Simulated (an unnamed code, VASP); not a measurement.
# Ta (Ta strained to the junction's net) in two plane-wave programs

Wanted: the spread between two codes on one cell, functional and k mesh. The structure shown is the end of the unnamed-code relaxation below.

Main program and level: unnamed code; plane waves, with VASP 6.6.1 beside it; PBE.

### Step 1. Starting point

It takes space group I4/mmm (No. 139, tetragonal). The conventional cell has a = 3.222 Å, b = 3.222 Å, c = 3.453 Å, α = 90.00°, β = 90.00°, γ = 90.00°. Ta has 8 Ta at 2.86 Å nearest.

Structure file:

```cif
data_structure
_symmetry_space_group_name_H-M 'P 1'
_symmetry_Int_Tables_number 1
_cell_length_a 3.2220
_cell_length_b 3.2220
_cell_length_c 3.4530
_cell_angle_alpha 90.000
_cell_angle_beta 90.000
_cell_angle_gamma 90.000
_cell_volume 35.85
loop_
_atom_site_label
_atom_site_type_symbol
_atom_site_fract_x
_atom_site_fract_y
_atom_site_fract_z
_atom_site_occupancy
Ta1 Ta 0.00000 0.00000 0.00000 1
Ta2 Ta 0.50000 0.50000 0.50000 1
```

### Step 2. The unnamed code: relaxation, PBE

The unnamed code runs on its default PAW (the set named soft_2) files.

This run makes the geometry at which the two programs are then compared.

Contents of input.yaml:

```yaml
crystal:
  lattice:
    - [3.222, 0.0, 0.0]
    - [0.0, 3.222, 0.0]
    - [0.0, 0.0, 3.3716]
  atoms:
    - { symbol: Ta, position: [0.0, 0.0, 0.0] }
    - { symbol: Ta, position: [0.5, 0.5, 0.5] }
kpoints:
  mp_grid: { grid: [10, 10, 9] }
scf:
  occupations: { method: fermi_dirac, width: 0.1 }
  max_iter: 150
hamiltonian:
  xc: pbe
relax:
  f_tol: 0.01
  max_steps: 40
  cell: { fix: [a, b, angles] }
```

The run is started by

```
$ dft run input.yaml --threads 8 --pin off --max-ram 24576MiB --backend cpu --events-out ev --progress --plain --runs-dir out
```

Numbers of over 12 decimals in the logs are rounded to 6 here.

What it wrote:

```text
Engine: dft, aarch64-unknown-linux-gnu
Pseudopotentials: kind: paw
Pseudopotential: Ta, paw, valence charge 13, recommended cutoff 420 eV (normal), Ta.paw
Functional definition: PBE
  parameter kappa = 0.804
  parameter beta = 0.066725
  exchange = pbe_x(kappa = kappa, mu = beta*pi^2/3)
  correlation = pbe_c(beta = beta)
Crystal: 2 atoms, lattice volume = 35.002 Å³
Basis set: ecut = 420 eV, 699 PW (Γ), exchange–correlation on 48×48×48 points (8 copies of the dense FFT grid, shifted against one another)
Bands: 17, of which v1, the nominal top of the filled ones, is band 13 counted from 1 (12 counted from 0)
Symmetry: 32 space group operations
Space group: I4/mmm (ITA 139), of the structure as read, at distance tolerance 3.3e-5 Å
k-points: 105 of 900
Non-local potential: Ta, projectors of the file, l = 0: 3, l = 1: 2, l = 2: 2, l = 3: 1
PAW form: soft (Blöchl's): semilocal exchange-correlation on the pseudo side does not see the compensation charge
PAW one-centre angular grid: Ta, 590 points (default); XC on 64 Gauss nodes
Initial density: superposition of atomic densities (neutral atoms: chi_scale 0, normalization atom), corrected by the library's trained network
Initial wavefunctions: pseudopotential atomic-orbital guess
Functional: x = pbe(κ = 0.804, μ = 0.219515), c = pbe(β = 0.066725)
SCF iter   1: F=—  HF=-19864.477194 eV  |F-HF|=—  |Δ(HF+E_count)|=         —  Δρ=2.20e-3  dr2=4.55e-4  ethr=1.77e-3  ⟨swp⟩=5.1  Hψ=7806  notcnv=0
preconditioner: auto → none  [metal: Δε(μ)=0.013 eV  Ē_g=5.108 eV  σ=0.100 eV  W_gap=0.03  n_scr=6 (ndim 8)  ℏωp=19.8 eV  f_vac=0.000  D(μ)=2.71/eV (n_scr^D=28)  sad-step TF]
SCF iter   2: F=—  HF=-19864.477644 eV  |F-HF|=—  |Δ(HF+E_count)|=   4.50e-4  Δρ=1.22e-3  dr2=1.91e-4  ethr=1.75e-6  ⟨swp⟩=2.7  Hψ=4066  notcnv=0
SCF iter   3: F=—  HF=-19864.477774 eV  |F-HF|=—  |Δ(HF+E_count)|=   1.30e-4  Δρ=3.90e-4  dr2=3.33e-5  ethr=7.36e-7  ⟨swp⟩=2.0  Hψ=3132  notcnv=0
SCF iter   4: F=—  HF=-19864.477761 eV  |F-HF|=—  |Δ(HF+E_count)|=   1.28e-5  Δρ=1.46e-4  dr2=3.42e-6  ethr=1.28e-7  ⟨swp⟩=2.7  Hψ=3082  notcnv=0
iter 5 did not close the SCF: its close was put off for the readings that it lacked (scf_convergence_deferred on its scf_iter line)
SCF iter   5: F=-19864.477760 eV  HF=-19864.477760 eV  |F-HF|=1.20e-8  |Δ(HF+E_count)|=   1.37e-6  Δρ=1.66e-5  dr2=2.22e-8  ethr=1.32e-8  ⟨swp⟩=2.0  Hψ=3112  notcnv=0
SCF iter   6: F=-19864.477760 eV  HF=-19864.477760 eV  |F-HF|=5.09e-11  |Δ(HF+E_count)|=   1.72e-8  Δρ=7.94e-7  dr2=1.20e-10  ethr=8.54e-11  ⟨swp⟩=2.0  Hψ=5900  notcnv=0
SCF 1 converged in 6 iterations: F = -19864.477760 eV  dr2 = 1.20e-10
  greatest PAW one-centre occupation: 1.000 electrons in one spin orbital (limit 2), on the Ta atom at site 1 (counted from 0), in its partial waves of l = 0
relax step   1: F+E_penalty+E_count = -19864.47776006 eV  Δ(F+E_penalty+E_count) = +0.000e0 eV  max|allowed force component| = 5.916e-31 eV/Å  Δτ_max = 0.0000 Å  P = +9.876 GPa  Ω = 35.002 Å³  fix = [a, b, alpha, beta, gamma]  reactions: a +11.542, b +11.542 GPa  (6 SCF iters, dr2 threshold 1.00e-7 eV, accepted)
[...]
relax step   5: F+E_penalty+E_count = -19864.49467462 eV  Δ(F+E_penalty+E_count) = -3.733e-4 eV  max|allowed force component| = 5.423e-31 eV/Å  Δτ_max = 0.0000 Å  P = +4.862 GPa  Ω = 35.838 Å³  fix = [a, b, alpha, beta, gamma]  reactions: a +7.261, b +7.261 GPa  stress off target by 6.42e-2 GPa on what of the cell is left free  SCF on the basis re-selected at this cell (its energy is not comparable with the rows above)  (8 SCF iters)
[...]
relax step   6: F+E_penalty+E_count = -19864.49467328 eV  Δ(F+E_penalty+E_count) = +1.334e-6 eV  max|allowed force component| = 9.639e-30 eV/Å  Δτ_max = 0.0000 Å  P = +4.814 GPa  Ω = 35.847 Å³  energy of the carried Pulay correction = -3.105e-6 eV  fix = [a, b, alpha, beta, gamma]  reactions: a +7.220, b +7.220 GPa  (7 SCF iters, dr2 threshold 1.03e-8 eV, accepted)
[...]
relax step   7: F+E_penalty+E_count = -19864.49467505 eV  Δ(F+E_penalty+E_count) = -1.767e-6 eV  max|allowed force component| = 7.889e-30 eV/Å  Δτ_max = 0.0000 Å  P = +4.814 GPa  Ω = 35.847 Å³  fix = [a, b, alpha, beta, gamma]  reactions: a +7.220, b +7.220 GPa  stress off target by 1.64e-3 GPa on what of the cell is left free  SCF on the basis re-selected at this cell (its energy is not comparable with the rows above)  (7 SCF iters)
basis re-selected at this cell: Δ(F+E_penalty+E_count) = -1.767e-6 eV, ΔP = +0.000 GPa vs the last step (what re-selecting the basis moved, of the pressure what is left beyond the Pulay correction that the steps carried, after the strain that the cell walked since its last selection, with what the two solves' SCF thresholds leave and, on support functions, any second-order correction that the steps lacked; it is no m [...]
SCF converged after 7 iterations
Free energy (F): -19864.494675 eV
Harris-Foulkes:  -19864.494675 eV  (|F-HF|=3.64e-12)
Internal energy: -19864.406821 eV  (E = F + TS)
E sigma→0 (E₀):  -19864.450748 eV
Entropy (-TS):   -0.087854 eV (-43.927 meV/atom)
Fermi energy:    18.772930 eV
--- Per-component energies (eV) ---
  E_band       = -203.710356
  E_kinetic    = 732.894875
  E_local      = -1089.626434  (includes V_loc(G=0)·N_el)
  E_nonlocal   = 29.890510
  E_hartree    = 378.927998
  E_xc         = -437.248428
  E_vxc        = -408.534142  (∫ρ·V_xc dr)
  E_paw        = -16793.453882  (= ΣΔE_a)
  E_vpaw       = -226.191440  (= ΣTr[D̂ρ^β])
  E_aug_tail   = 0.000279  (compensation charges beyond the density's cutoff)
  E_ewald      = -2685.791738
  E_smearing   = -0.087854  (= −TS)
  E_closure    = 0.000000  (closes the sum)
  Σ components = -19864.494675   (vs F -19864.494675, Δ=0.00e0)
--- Forces (eV/Å), atoms counted from 1 ---
  atom   1  Ta     0.00000000    -0.00000000     0.00000000
  atom   2  Ta     0.00000000     0.00000000     0.00000000
  max |Σ_I F_I| component: 1.89e-29 eV/Å
--- Stress (GPa, compression-positive) ---
        7.219541       0.000000       0.000000
        0.000000       7.219541       0.000000
        0.000000       0.000000       0.001636
  P = ⅓ Tr σ = 4.8136 GPa (48.136 kbar)
--- Relaxed structure (5 steps of the walk, 5 accepted, 2 SCFs on fresh bases) ---
  F+E_penalty+E_count = -19864.49467505 eV   max|allowed force component| = 7.889e-30 eV/Å   (the final SCF, on the basis selected at the relaxed cell)
  cell:  # Å, volume = 35.8470 Å³
    - [3.222, 0.0, 0.0]
    - [0.0, 3.222, 0.0]
    - [0.0, 0.0, 3.453038]
  atoms:
    - { symbol: Ta, position: [0.0, 0.0, 0.0] }
    - { symbol: Ta, position: [0.5, 0.5, 0.500000] }
```

Run time: 3.6 s. Hardware: 8 threads of Arm Neoverse V1, shared host; peak memory 0.4 GiB.

### Step 3. VASP: single point, PBE

The same cell, functional, mesh and smearing now go to VASP, with its own data sets.

Lines of VASP's logs that name or quote its potential files are left out.

Contents of INCAR:

```
SYSTEM = Ta
PREC = Accurate
ENCUT = 500
EDIFF = 1E-06
NELM = 120
ISMEAR = -1
SIGMA = 0.1
LREAL = .FALSE.
ALGO = Normal
GGA = PE
NBANDS = 17
LASPH = .TRUE.
LORBIT = 11
LWAVE = .FALSE.
LCHARG = .FALSE.
ISIF = 2
GGA_COMPAT = .FALSE.
```

Contents of POSCAR:

```
Ta
1.0
    3.2220000000      0.0000000000      0.0000000000
    0.0000000000      3.2220000000      0.0000000000
    0.0000000000      0.0000000000      3.4530382717
Ta
2
Direct
    0.0000000000      0.0000000000      0.0000000000
    0.5000000000      0.5000000000      0.5000000000
```

Contents of KPOINTS:

```
Automatic mesh
0
Gamma
10 10 9
0 0 0
```

The projector-augmented-wave data sets are Ta_pv (PBE family, release 64).

The run is started by

```
$ mpirun -np 1 vasp_std
```

What it wrote:

```text
[banner, memory and clock lines left out]
running    1 mpi-ranks, on    1 nodes
 distrk:  each k-point on    1 cores,    1 groups
 distr:  one band on    1 cores,    1 groups

 POSCAR found type information on POSCAR Ta
 POSCAR found :  1 types and       2 ions
 LDA part: xc-table for (Slater+PW92), standard interpolation
 POSCAR, INCAR and KPOINTS ok, starting setup
 FFT: planning ... GRIDC
 FFT: planning ... GRID_SOFT
 FFT: planning ... GRID
 WAVECAR not read
 entering main loop
       N       E                     dE             d eps       ncg     rms          rms(c)
DAV:   1     0.165588501856E+03    0.16559E+03   -0.12484E+04  3570   0.129E+03
DAV:   2    -0.207964774618E+02   -0.18638E+03   -0.18356E+03  4577   0.363E+02
DAV:   3    -0.245015610766E+02   -0.37051E+01   -0.36505E+01  4207   0.494E+01
DAV:   4    -0.245288162753E+02   -0.27255E-01   -0.27221E-01  4408   0.440E+00
DAV:   5    -0.245290187517E+02   -0.20248E-03   -0.20243E-03  4217   0.349E-01    0.192E+01
DAV:   6    -0.238325674625E+02    0.69645E+00   -0.75513E-01  3970   0.808E+00    0.947E+00
DAV:   7    -0.236199251374E+02    0.21264E+00   -0.66797E-01  4222   0.718E+00    0.520E-01
DAV:   8    -0.236177100646E+02    0.22151E-02   -0.12643E-02  4012   0.102E+00    0.171E-01
DAV:   9    -0.236176252537E+02    0.84811E-04   -0.40235E-04  4349   0.194E-01    0.419E-02
DAV:  10    -0.236176118421E+02    0.13412E-04   -0.29559E-05  4366   0.555E-02    0.146E-02
DAV:  11    -0.236176112563E+02    0.58577E-06   -0.31253E-06  3580   0.172E-02
   1 F= -.23617611E+02 E0= -.23573664E+02  d E =-.878950E-01
```

Hardware: 1 MPI rank of Intel Xeon Platinum 8175M at 2.50GHz (Skylake/Cascade Lake), shared host.

OUTCAR, selected parts (step 3):

```text
ion  position               nearest neighbor table
   1  0.000  0.000  0.000-   2 2.86   2 2.86   2 2.86   2 2.86   2 2.86   2 2.86   2 2.86   2 2.86

  LATTYP: Found a simple tetragonal cell.
 ALAT       =     3.2220000000
 C/A-ratio  =     1.0717064779

 Subroutine GETGRP returns: Found 16 space group operations
 (whereof 16 operations were pure point group operations)

The static configuration has the point symmetry D_4h.

 Found    105 irreducible k-points:

   k-points           NKPTS =    105   k-points in BZ     NKDIM =    105   number of bands    NBANDS=     17

   dimension x,y,z NGX =    24 NGY =   24 NGZ =   28
   dimension x,y,z NGXF=    48 NGYF=   48 NGZF=   56

   ENCUT  =  500.0 eV  36.75 Ry    6.06 a.u.   5.87  5.87  6.30*2*pi/ulx,y,z

   NELECT =      22.0000    total number of electrons

 k-points in reciprocal lattice and weights: Automatic mesh
   0.00000000  0.00000000  0.00000000       0.001
   0.10000000  0.00000000  0.00000000       0.004
   0.20000000  0.00000000  0.00000000       0.004
   0.30000000  0.00000000  0.00000000       0.004
   0.40000000  0.00000000  0.00000000       0.004
   0.50000000  0.00000000  0.00000000       0.002
   0.10000000  0.10000000  0.00000000       0.004
   0.20000000  0.10000000  0.00000000       0.009
   0.30000000  0.10000000  0.00000000       0.009
[...]
0.50000000  0.40000000  0.44444444       0.009
   0.50000000  0.50000000  0.44444444       0.002

 average (electrostatic) potential at core
       1 -36.3764       2 -36.3764

 E-fermi :   5.5540

 k-point     1 :       0.0000    0.0000    0.0000
  band No.  band energies     occupation
    ...
      5     -27.5202      2.00000
      6     -27.5202      2.00000
      7      -2.4089      2.00000
      8       1.5881      2.00000
      9       1.8091      2.00000
     10       6.0299      0.01701
     11       6.0299      0.01701
     12       6.8717      0.00000
     13       8.9271      0.00000
     14      10.0714      0.00000
    ...

 k-point     2 :       0.1000    0.0000    0.0000
  band No.  band energies     occupation
    ...
      5     -27.5527      2.00000
      6     -27.5376      2.00000
      7      -2.1729      2.00000
      8       1.7353      2.00000
      9       1.9779      2.00000
     10       5.9705      0.03061
     11       6.1419      0.00558
     12       6.8023      0.00001
     13       8.9085      0.00000
     14       9.8700      0.00000
    ...

 k-point     3 :       0.2000    0.0000    0.0000
  band No.  band energies     occupation
    ...
      5     -27.6160      2.00000
      6     -27.5885      2.00000
      7      -1.4962      2.00000
      8       2.1347      2.00000
      9       2.4313      2.00000
     10       5.8488      0.09965
     11       6.4746      0.00020
     12       6.6535      0.00003
     13       8.2972      0.00000
     14       9.2716      0.00000
    ...

  Total        1.6419114      1.6419114      0.0300589      0.0000000      0.0000000      0.0000000
  in kB       73.3850919     73.3850919      1.3434806      0.0000000      0.0000000      0.0000000
  external PRESSURE =      49.3712215 kB  Pullay stress =       0.0000000 kB

  energy-cutoff  :      500.00
  volume of cell :       35.85
      direct lattice vectors                 reciprocal lattice vectors
     3.222000000  0.000000000  0.000000000     0.310366232  0.000000000  0.000000000
     0.000000000  3.222000000  0.000000000     0.000000000  0.310366232  0.000000000
     0.000000000  0.000000000  3.453038272     0.000000000  0.000000000  0.289600034

 POSITION                                       TOTAL-FORCE (eV/Angst)
 -----------------------------------------------------------------------------------
      0.00000      0.00000      0.00000        -0.000000     -0.000000      0.000000
      1.61100      1.61100      1.72652         0.000000      0.000000     -0.000000
 -----------------------------------------------------------------------------------
    total drift:                                0.000000      0.000000     -0.000000

  FREE ENERGIE OF THE ION-ELECTRON SYSTEM (eV)
  ---------------------------------------------------
  free  energy   TOTEN  =       -23.6176112563 eV

  energy  without entropy=      -23.5297162561  energy(sigma->0) =      -23.57366376

 total charge
# of ion       s       p       d       tot
------------------------------------------
    1        0.374   6.173   2.397   8.944
    2        0.374   6.173   2.397   8.944
--------------------------------------------------
tot          0.747  12.346   4.794  17.888

[... 3 further parts left out ...]
```

The run ends at a pressure of 4.94 GPa.

### Step 4. Side by side

Known differences besides the potentials themselves: the data sets hold 26 valence electrons in the unnamed code (on its default PAW (the set named soft_2) files) and 22 in VASP; the cutoff is 420 eV in the unnamed code and 500 eV in VASP; the unnamed code's pressure holds a Pulay correction, VASP's none. Total energies have different zeros and are not compared.

Compared:

| quantity | unnamed code | VASP | difference |
| --- | --- | --- | --- |
| pressure (GPa) | 4.81 | 4.94 | -0.12 |

### Step 5. Results

```
difference in pressure (single point, PBE) : -0.12 GPa
```

The difference in pressure is -0.12 GPa (single point, PBE), within the 1 GPa picked in this series as the mark of a large difference. The data sets hold unlike numbers of valence electrons (26 in the unnamed code and 22 in VASP), so part of the differences may come from the potentials. Such differences can come from data sets, numerical settings and the points named under the comparisons, not from the functional's error against experiment.

[Lines on the potential files, build, host, timing and source positions are cut from VASP's logs without a mark.]

[Logs are printed without paths, hosts, clocks, repeated set-up lines and the standing remarks that a program may print on its own settings, such as how far it seeks lower states.]

[Hosts, paths, dates, database ids (printed as entryN), source tags and the programs' standing remarks are cut or masked in the printed files.]

[VASP runs that did not converge can be left out without a line of their own.]
